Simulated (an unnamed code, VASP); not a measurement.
## SiC (wurtzite SiC, size series) in two plane-wave programs

Wanted: the spread between two codes on one cell, functional and k mesh. The cell is taken from a series of runs on this material, whose earlier steps may have relaxed, scaled, displaced or heated it; both programs get it as it stands.

Method: plane waves, with VASP 6.6.1 beside it; LDA, in the unnamed code.

### Step 1. Set-up

The cell holds 144 atoms: 72 Si and 72 C. Its edges and angles: a = 9.228 Å, b = 9.228 Å, c = 20.192 Å, α = 90.0°, β = 90.0°, γ = 120.0°. It derives from SiC (wurtzite), repeated 3×3×4. As first built, before any earlier steps moved the atoms or strained the cell (in the runner's words): wurtzite SiC (a = 3.076 A, c = 5.048 A), 3 x 3 x 4 conventional cells; ideal positions.

### Step 2. VASP: single point, LDA

With cell and atoms fixed, the geometry can't cause a difference; cores, projectors, grids and the points listed under the comparison can.

Lines of VASP's logs that name or quote its potential files are left out.

INCAR

```
SYSTEM = SiC
PREC = Accurate
ENCUT = 600
EDIFF = 1E-06
NELM = 120
ISMEAR = 0
SIGMA = 0.05
LREAL = Auto
ALGO = Normal
GGA = PW92
NBANDS = 388
LORBIT = 11
LWAVE = .FALSE.
LCHARG = .FALSE.
ISIF = 2
LASPH = .TRUE.
GGA_COMPAT = .FALSE.
EFERMI = MIDGAP
```

POSCAR

```
SiC
1.0
    9.2280000000      0.0000000000      0.0000000000
   -4.6140000000      7.9916800000      0.0000000000
    0.0000000000      0.0000000000     20.1920000000
Si C
72 72
Direct
    0.0000000000      0.0000000000      0.0000000000
    0.1111100000      0.2222200000      0.1250000000
    0.0000000000      0.0000000000      0.2500000000
    0.1111100000      0.2222200000      0.3750000000
    0.0000000000      0.0000000000      0.5000000000
    0.1111100000      0.2222200000      0.6250000000
    0.0000000000      0.0000000000      0.7500000000
    0.1111100000      0.2222200000      0.8750000000
    0.0000000000      0.3333300000      0.0000000000
    0.1111100000      0.5555600000      0.1250000000
    0.0000000000      0.3333300000      0.2500000000
    0.1111100000      0.5555600000      0.3750000000
    0.0000000000      0.3333300000      0.5000000000
    0.1111100000      0.5555600000      0.6250000000
    0.0000000000      0.3333300000      0.7500000000
    0.1111100000      0.5555600000      0.8750000000
    0.0000000000      0.6666700000      0.0000000000
    0.1111100000      0.8888900000      0.1250000000
    0.0000000000      0.6666700000      0.2500000000
    0.1111100000      0.8888900000      0.3750000000
    0.0000000000      0.6666700000      0.5000000000
    0.1111100000      0.8888900000      0.6250000000
    0.0000000000      0.6666700000      0.7500000000
    0.1111100000      0.8888900000      0.8750000000
    0.3333300000      0.0000000000      0.0000000000
    0.4444400000      0.2222200000      0.1250000000
    0.3333300000      0.0000000000      0.2500000000
    0.4444400000      0.2222200000      0.3750000000
    0.3333300000      0.0000000000      0.5000000000
    0.4444400000      0.2222200000      0.6250000000
[... 108 atom lines left out ...]
    0.7777800000      0.8888900000      0.2812500000
    0.6666700000      0.6666700000      0.4062500000
    0.7777800000      0.8888900000      0.5312500000
    0.6666700000      0.6666700000      0.6562500000
    0.7777800000      0.8888900000      0.7812500000
    0.6666700000      0.6666700000      0.9062500000
```

KPOINTS

```
Automatic mesh
0
Gamma
1 1 1
0 0 0
```

The projector-augmented-wave data sets are Si and C (LDA family, release 64).

Launch:

```bash
> export OMP_NUM_THREADS=3
> mpirun -np 1 vasp_gam
```

Numbers of over 12 decimals in the logs are rounded to 6 here.

The log of the run:

```text
[banner, memory and clock lines left out]
running    1 mpi-ranks, on    1 nodes
[...]
Offloading initialized ...    1 GPUs detected
[...]
|                                                                             |
|               ----> ADVICE to this user running VASP <----                  |
|                                                                             |
|     You enforced a specific xc type in the INCAR file but a different       |
|     [... a line on the potential file left out ...]
|     I HOPE YOU KNOW WHAT YOU ARE DOING!                                     |
|                                                                             |

 LDA part: xc-table for (Slater(with rela. corr.)+PW92), standard interpolation
 POSCAR, INCAR and KPOINTS ok, starting setup
[...]
entering main loop
       N       E                     dE             d eps       ncg     rms          rms(c)
DAV:   1     0.353666287901E+04    0.35367E+04   -0.33043E+05   776   0.161E+03
DAV:   2    -0.924738480041E+03   -0.44614E+04   -0.41811E+04   988   0.298E+02
DAV:   3    -0.132567765981E+04   -0.40094E+03   -0.39646E+03   944   0.844E+01
DAV:   4    -0.133619789792E+04   -0.10520E+02   -0.10474E+02   912   0.150E+01
[...]
DAV:  12    -0.117932486030E+04    0.10610E-03   -0.15982E-04   896   0.156E-02    0.328E-02
DAV:  13    -0.117932485220E+04    0.80988E-05   -0.38497E-05   928   0.691E-03    0.534E-03
DAV:  14    -0.117932485225E+04   -0.46419E-07   -0.11122E-06   528   0.183E-03
   1 F= -.11793249E+04 E0= -.11793249E+04  d E =0.000000E+00
```

OUTCAR, selected parts (step 2):

```text
  FREE ENERGIE OF THE ION-ELECTRON SYSTEM (eV)
  ---------------------------------------------------
  free  energy   TOTEN  =     -1179.3248522454 eV

  energy  without entropy=    -1179.3248522454  energy(sigma->0) =    -1179.32485225
```

The run ends at a pressure of -3.54 GPa, with forces up to 0.20 eV/Å.

### Step 3. The unnamed code: single point, LDA

The unnamed code runs on its default PAW (the set named soft_2) files.

The same cell, functional (in two slightly different forms), mesh and smearing now go to the unnamed code, which takes its cutoff from its data sets.

input.yaml

```yaml
crystal:
  lattice:
    - [9.228, 0.0, 0.0]
    - [-4.614, 7.99168, 0.0]
    - [0.0, 0.0, 20.192]
  atoms:
    - { symbol: Si, position: [0.0, 0.0, 0.0] }
    - { symbol: C, position: [0.11111, 0.22222, 0.03125] }
    - { symbol: Si, position: [0.11111, 0.22222, 0.125] }
    - { symbol: C, position: [0.0, 0.0, 0.15625] }
    - { symbol: Si, position: [0.0, 0.0, 0.25] }
    - { symbol: C, position: [0.11111, 0.22222, 0.28125] }
    - { symbol: Si, position: [0.11111, 0.22222, 0.375] }
    - { symbol: C, position: [0.0, 0.0, 0.40625] }
    - { symbol: Si, position: [0.0, 0.0, 0.5] }
    - { symbol: C, position: [0.11111, 0.22222, 0.53125] }
    - { symbol: Si, position: [0.11111, 0.22222, 0.625] }
    - { symbol: C, position: [0.0, 0.0, 0.65625] }
    - { symbol: Si, position: [0.0, 0.0, 0.75] }
    - { symbol: C, position: [0.11111, 0.22222, 0.78125] }
    - { symbol: Si, position: [0.11111, 0.22222, 0.875] }
    - { symbol: C, position: [0.0, 0.0, 0.90625] }
    - { symbol: Si, position: [0.0, 0.33333, 0.0] }
    - { symbol: C, position: [0.11111, 0.55556, 0.03125] }
    - { symbol: Si, position: [0.11111, 0.55556, 0.125] }
    - { symbol: C, position: [0.0, 0.33333, 0.15625] }
    - { symbol: Si, position: [0.0, 0.33333, 0.25] }
    - { symbol: C, position: [0.11111, 0.55556, 0.28125] }
    - { symbol: Si, position: [0.11111, 0.55556, 0.375] }
    - { symbol: C, position: [0.0, 0.33333, 0.40625] }
    - { symbol: Si, position: [0.0, 0.33333, 0.5] }
    - { symbol: C, position: [0.11111, 0.55556, 0.53125] }
    - { symbol: Si, position: [0.11111, 0.55556, 0.625] }
    - { symbol: C, position: [0.0, 0.33333, 0.65625] }
    - { symbol: Si, position: [0.0, 0.33333, 0.75] }
    - { symbol: C, position: [0.11111, 0.55556, 0.78125] }
[... 108 atom lines left out ...]
    - { symbol: Si, position: [0.77778, 0.88889, 0.625] }
    - { symbol: C, position: [0.66667, 0.66667, 0.65625] }
    - { symbol: Si, position: [0.66667, 0.66667, 0.75] }
    - { symbol: C, position: [0.77778, 0.88889, 0.78125] }
    - { symbol: Si, position: [0.77778, 0.88889, 0.875] }
    - { symbol: C, position: [0.66667, 0.66667, 0.90625] }
kpoints:
  mp_grid: { grid: [1, 1, 1] }
hamiltonian:
  xc: lda
scf:
  occupations: { method: gaussian, width: 0.05 }
output:
  forces: true
  stress: true
  populations: true
  dos:
    method: { smearing: { sigma: 0.1 } }
    de: 0.1
    projected: { site_lists: { C: [C], Si: [Si] } }
  eigenvalues: true
```

Launch:

```bash
> dft run input.yaml --threads 32 --pin off --max-ram 92160MiB --backend cuda --events-out ev --progress --plain --runs-dir out --max-vram 78GiB
```

The log of the run:

```text
Warning: the atoms were moved onto the symmetric positions of the space group found under crystal.symmetry.tolerance 1.0e-5 (fractional; no operation is sought that the atoms, as they stand in a round, miss by more than twice it, and no atom is moved by as much as it), and the run uses the moved positions. Before a round's move an operation carried an atom to 1.08e-4 Å from where it should land, the largest such dist [...]
Engine: dft, aarch64-unknown-linux-gnu
Pseudopotentials: kind: paw
Pseudopotential: Si, paw, valence charge 4, recommended cutoff 420 eV (normal), Si.paw
Pseudopotential: C, paw, valence charge 4, recommended cutoff 420 eV (normal), C.paw
Functional definition: SPW92
  exchange = slater_x
  correlation = pw_c
[...]
Crystal: 144 atoms, lattice volume = 1489.104 Å³
Basis set: ecut = 420 eV, 29107 PW (Γ)
Bands: 432, of which v1, the nominal top of the filled ones, is band 288 counted from 1 (287 counted from 0)
Symmetry: 432 space group operations
Space group: P63mc (ITA 186), of the structure as read, at distance tolerance 1.1e-4 Å
k-points: 1
Non-local potential: Si, projectors of the file, l = 0: 2, l = 1: 2, l = 2: 2
Non-local potential: C, projectors of the file, l = 0: 2, l = 1: 2, l = 2: 1
PAW form: soft (Blöchl's): semilocal exchange-correlation on the pseudo side does not see the compensation charge
PAW frozen core: Si, regenerated for the run's functional, and the local potential with it (the file was generated under x = pbe(κ = 0.804, μ = 0.219515), c = pbe(β = 0.066725))
PAW frozen core: C, regenerated for the run's functional, and the local potential with it (the file was generated under x = pbe(κ = 0.804, μ = 0.219515), c = pbe(β = 0.066725))
PAW one-centre angular grid: Si, 110 points (default); XC on 64 Gauss nodes
PAW one-centre angular grid: C, 110 points (default); XC on 64 Gauss nodes
Initial density: superposition of atomic densities (neutral atoms: chi_scale 0, normalization atom), corrected by the library's trained network
Initial wavefunctions: pseudopotential atomic-orbital guess
[...]
Functional: x = slater, c = lda
SCF iter   1: F=—  HF=-61338.640945 eV  |F-HF|=—  |Δ(HF+E_count)|=         —  Δρ=6.88e-3  dr2=3.25e-1  ethr=1.77e-3  ⟨swp⟩=6.0  Hψ=1971  notcnv=0  defer=56
preconditioner: auto → Resta (q_TF=auto, 2.329 Å⁻¹)  ε∞=5.0  [insulator: Δε(μ)=2.050 eV  Ē_g=11.549 eV  σ=0.050 eV  W_gap=1.00  n_scr=332 (ndim 8)  ℏωp=23.1 eV  f_vac=0.000  D(μ)=0.00/eV (n_scr^D=0)  ε∞_Penn≈5.0]
SCF iter   2: F=—  HF=-61338.560357 eV  |F-HF|=—  |Δ(HF+E_count)|=   8.06e-2  Δρ=3.67e-3  dr2=9.69e-2  ethr=5.63e-5  ⟨swp⟩=2.0  Hψ=511  notcnv=0  defer=88
SCF iter   3: F=—  HF=-61338.523201 eV  |F-HF|=—  |Δ(HF+E_count)|=   3.72e-2  Δρ=2.06e-4  dr2=5.19e-4  ethr=1.68e-5  ⟨swp⟩=2.0  Hψ=466  notcnv=0  defer=88
SCF iter   4: F=—  HF=-61338.524478 eV  |F-HF|=—  |Δ(HF+E_count)|=   1.28e-3  Δρ=4.90e-5  dr2=2.89e-5  ethr=9.01e-8  ⟨swp⟩=2.0  Hψ=585  notcnv=0  defer=88
SCF iter   5: F=—  HF=-61338.523905 eV  |F-HF|=—  |Δ(HF+E_count)|=   5.72e-4  Δρ=1.01e-5  dr2=1.03e-6  ethr=5.01e-9  ⟨swp⟩=2.0  Hψ=574  notcnv=0  defer=88
SCF iter   6: F=-61338.523905 eV  HF=-61338.523905 eV  |F-HF|=5.08e-9  |Δ(HF+E_count)|=   3.13e-9  Δρ=2.15e-6  dr2=6.10e-8  ethr=1.74e-11  ⟨swp⟩=16.0  Hψ=2378  notcnv=0
SCF 1 converged in 6 iterations: F = -61338.523905 eV  dr2 = 6.10e-8
  greatest PAW one-centre occupation: 0.628 electrons in one spin orbital (limit 2), on the C atom at site 143 (counted from 0), in its partial waves of l = 0
SCF converged after 6 iterations
Free energy (F): -61338.523905 eV
Harris-Foulkes:  -61338.523905 eV  (|F-HF|=5.08e-9)
Internal energy: -61338.523905 eV  (E = F + TS)
E sigma→0 (E₀):  -61338.523905 eV
Fermi energy:    10.523669 eV
--- Per-component energies (eV) ---
  E_band       = 2006.479790
  E_kinetic    = 9849.645525
  E_local      = -7775.238215  (includes V_loc(G=0)·N_el)
  E_nonlocal   = 3862.489682
  E_hartree    = 2357.995125
  E_xc         = -7541.476137
  E_vxc        = -7879.423455  (∫ρ·V_xc dr)
  E_paw        = -41623.990295  (= ΣΔE_a)
  E_vpaw       = -766.970423  (= ΣTr[D̂ρ^β])
  E_aug_tail   = 0.001075  (compensation charges beyond the density's cutoff)
  E_ewald      = -20478.546418
  E_core_change = 10.595752  (= ΣΔE_core)
  E_smearing   = -0.000000  (= −TS)
  E_closure    = -0.000000  (closes the sum)
  Σ components = -61338.523905   (vs F -61338.523905, Δ=0.00e0)
--- Forces (eV/Å), atoms counted from 1 ---
[... 144 lines of forces left out ...]
  max |Σ_I F_I| component: 2.59e-4 eV/Å
--- Stress (GPa, compression-positive) ---
       -2.003541       0.000000       0.000000
       -0.000000      -2.003541      -0.000000
        0.000000      -0.000000      -6.494022
  P = ⅓ Tr σ = -3.5004 GPa (-35.004 kbar)
--- Band table (eV) ---
--- Löwdin populations: 144 sites ---
  site symbol       q [e]
[... 144 lines, one an atom, left out ...]
  spilling = 0.009877 (of n_electrons = 576.000000)
```

Elapsed: 1.7 s, on 1 × NVIDIA GB200 (shared by up to 2 runs) with 32 threads of Arm Neoverse V2, shared host; peak memory 1.2 GiB.

The column dr2 measures how far the density is from self-consistency, as an energy; F and HF (Harris–Foulkes) agree once it is small.

### Step 4. Comparison

Known differences besides the potentials themselves: the two LDA forms differ slightly; the cutoff is 420 eV in the unnamed code and 600 eV in VASP (PREC = Accurate, projectors in real space); VASP's log shows a relativistic correction to its local exchange, the unnamed code's none. Total energies have different zeros and are not compared.

The two programs side by side:

| quantity | unnamed code | VASP | difference |
| --- | --- | --- | --- |
| pressure (GPa) | -3.50 | -3.54 | +0.04 |
| gap on the k mesh (eV) | 2.046 | 2.038 | +0.008 |

Forces on 10 of the 144 atoms, those with the largest forces and the largest differences (eV/Å; atoms numbered as in POSCAR):

| atom | unnamed code x, y, z | VASP x, y, z |
| --- | --- | --- |
| Si59 | 0.000, 0.000, 0.201 | -0.002, 0.001, 0.202 |
| Si61 | 0.000, 0.000, 0.201 | -0.002, 0.001, 0.202 |
| Si63 | 0.000, 0.000, 0.201 | -0.002, 0.001, 0.202 |
| C105 | 0.000, 0.000, -0.201 | 0.001, 0.000, -0.203 |
| C107 | 0.000, 0.000, -0.201 | 0.001, 0.000, -0.203 |
| C109 | 0.000, 0.000, -0.201 | 0.001, 0.000, -0.203 |
| C111 | 0.000, 0.000, -0.201 | 0.001, 0.000, -0.203 |
| C132 | 0.000, 0.000, -0.201 | -0.001, 0.000, -0.203 |
| C134 | 0.000, 0.000, -0.201 | -0.001, 0.000, -0.203 |
| C136 | 0.000, 0.000, -0.201 | -0.001, 0.000, -0.203 |

The forces differ by 1.0 meV/Å r.m.s., which is 0.9 % of the r.m.s. force of 0.117 eV/Å (both taken over all components). A gap on the mesh is an upper bound, since the band edges may lie between its points.

### Step 5. Results

* r.m.s. force difference (single point, LDA): 1.0 meV/Å

The r.m.s. force difference is 1.0 meV/Å (single point, LDA), within the 12 meV/Å picked in this series as the mark of a large difference. Such differences can come from data sets, numerical settings and the points named under the comparisons, not from the functional's error against experiment.

[Lines on the potential files, build, host, timing and source positions are cut from VASP's logs without a mark.]

[Logs are printed without paths, hosts, clocks, repeated set-up lines and the standing remarks that a program may print on its own settings, such as how far it seeks lower states.]

[Hosts, paths, dates, database ids (printed as entryN), source tags and the programs' standing remarks are cut or masked in the printed files.]

[VASP runs that did not converge can be left out without a line of their own.]
